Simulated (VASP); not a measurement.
Set up this calculation in VASP 6.6.1, as the native input.

* Task: single point
* Functional: PBE
* Dispersion: TS
* Potentials or basis: VASP PAW PBE potentials, release 64 (Cu, C)
* Cutoff: 520 eV
* k mesh: 12 × 12 × 1
* Occupations: fermi-dirac, width 0.05 eV
* Spin: no spin polarisation
* Further INCAR settings: ALGO = Normal; EDIFF = 1e-06; NBANDS = 40

The structure of Cu5C2 lies in POSCAR:

```
Cu5C2
1.0
    2.5560000000      0.0000000000      0.0000000000
   -1.2780000000      2.2135609321      0.0000000000
    0.0000000000      0.0000000000     24.2480000000
Cu C
5 2
Direct
    0.0000000000      0.0000000000      0.2680633454
    0.3333333333      0.6666666667      0.3541322996
    0.6666666667      0.3333333333      0.4402012537
    0.0000000000      0.0000000000      0.5262702079
    0.3333333333      0.6666666667      0.6123391620
    0.3333333333      0.6666666667      0.7319366546
    0.6666666667      0.3333333333      0.7319366546
```

The cell was built by a generator and needn't be a form met in nature.

One way to write it, as run:

INCAR

```
ALGO = Normal
EDIFF = 1E-6
ENCUT = 520
GGA = PE
ISIF = 2
ISMEAR = -1
IVDW = 2
LASPH = True
LCHARG = True
LELF = True
LREAL = False
LVACPOTAV = True
LVHAR = True
LWAVE = False
NBANDS = 40
NELM = 100
PREC = Accurate
SIGMA = 0.05
```

KPOINTS

```
k-points
0
Gamma
  12 12 1
```

Potentials or basis: VASP PAW PBE potentials, release 64 (Cu, C).

The run is started by

```sh
$ cat potpaw_PBE.64/Cu/POTCAR potpaw_PBE.64/C/POTCAR > POTCAR
$ mpirun -np 1 vasp_std > vasp.out
```

It gave:

```json
{
 "Largest force": "0.328 eV/Å",
 "Band gap on the k mesh": "none (metal or under the smearing width)",
 "Hirshfeld charges": "Cu -0.01, +0.01, -0.00; C -0.01 e",
 "Dispersion energy per atom": "-0.360 eV"
}
```

Caveat: atom-pairwise D2, TS and ULG terms overbind metals.

It took 2.3 min on 1 thread of AMD EPYC 9R45 96-Core Processor (Zen 5) (shared host), peak memory 0.26 GiB.
